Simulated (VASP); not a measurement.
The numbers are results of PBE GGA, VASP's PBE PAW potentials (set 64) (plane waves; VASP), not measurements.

A VASP calculation is set up with these files.

POSCAR:
```
AlB2
1
    1.5050000000    -2.6067360000     0.0000000000
    1.5050000000     2.6067360000     0.0000000000
    0.0000000000     0.0000000000     3.2600000000
Al B
1 2
Direct
  0.0000000000   0.0000000000   0.0000000000
  0.3333330000   0.6666670000   0.5000000000
  0.6666670000   0.3333330000   0.5000000000
```

File KPOINTS:
```
kpoints
0
gamma
11 11 9
0 0 0
```

INCAR:
```
ALGO  =  Normal
EDIFF  =  1E-6
ENCUT  =  520
GGA  =  PE
ISIF  =  2
ISMEAR  =  1
LASPH  =  .TRUE.
LCHARG  =  .FALSE.
LREAL  =  .FALSE.
LWAVE  =  .FALSE.
NELM  =  100
PREC  =  Accurate
SIGMA  =  0.1
SYSTEM  =  AlB2
```

POTCAR, in this order: Al B (PBE.64 set). Program: vasp_std.

Output of the run:

OSZICAR:
```
       N       E                     dE             d eps       ncg     rms          rms(c)
DAV:   1     0.491150669128E+01    0.49115E+01   -0.38566E+03  1344   0.864E+02
DAV:   2    -0.185507431893E+02   -0.23462E+02   -0.22321E+02  1872   0.124E+02
DAV:   3    -0.188084470262E+02   -0.25770E+00   -0.25766E+00  1672   0.154E+01
DAV:   4    -0.188089356786E+02   -0.48865E-03   -0.48865E-03  2008   0.651E-01
DAV:   5    -0.188089367017E+02   -0.10231E-05   -0.10229E-05  1744   0.152E-02    0.547E+00
DAV:   6    -0.174746273955E+02    0.13343E+01   -0.29019E+00  1456   0.101E+01    0.256E+00
DAV:   7    -0.172819494286E+02    0.19268E+00   -0.96062E-01  1784   0.578E+00    0.885E-01
DAV:   8    -0.172794461976E+02    0.25032E-02   -0.13926E-02  1440   0.131E+00    0.186E-01
DAV:   9    -0.172792685964E+02    0.17760E-03   -0.16277E-03  1712   0.250E-01    0.661E-02
DAV:  10    -0.172792574533E+02    0.11143E-04   -0.69437E-05  1688   0.646E-02    0.215E-02
DAV:  11    -0.172792579833E+02   -0.53004E-06   -0.32608E-06  1696   0.161E-02
   1 F= -.17279258E+02 E0= -.17279041E+02  d E =-.650627E-03
```

OUTCAR:
```
------------------------ aborting loop because EDIFF is reached ----------------------------------------
  FORCE on cell =-STRESS in cart. coord.  units (eV):
  Direction    XX          YY          ZZ          XY          YZ          ZX
  --------------------------------------------------------------------------------------
  Total       -0.1505246     -0.1505245      0.6182901      0.0000000      0.0000000      0.0000000
  in kB       -9.4283736     -9.4283702     38.7277030      0.0000000      0.0000000      0.0000000
  external PRESSURE =       6.6236531 kB  Pullay stress =       0.0000000 kB
  volume of cell :       25.58
      direct lattice vectors                 reciprocal lattice vectors
     1.505000000 -2.606736000  0.000000000     0.332225914 -0.191810755  0.000000000
     1.505000000  2.606736000  0.000000000     0.332225914  0.191810755  0.000000000
     0.000000000  0.000000000  3.260000000     0.000000000  0.000000000  0.306748466
 POSITION                                       TOTAL-FORCE (eV/Angst)
 -----------------------------------------------------------------------------------
      0.00000      0.00000      0.00000         0.000000      0.000000      0.000000
      1.50500      0.86891      1.63000        -0.000000      0.000000      0.000000
      1.50500     -0.86891      1.63000         0.000000     -0.000000      0.000000
 -----------------------------------------------------------------------------------
    total drift:                                0.000000     -0.000000      0.000000
  FREE ENERGIE OF THE ION-ELECTRON SYSTEM (eV)
  ---------------------------------------------------
  free  energy   TOTEN  =       -17.2792579833 eV

  energy  without entropy=      -17.2786073560  energy(sigma->0) =      -17.27904111
```
(Selected blocks of OUTCAR.)

The compound is AlB2 in the AlB2 type structure. The cell was not relaxed at this level. The electron count is odd and the run is not spin-polarised, which forces a metal.
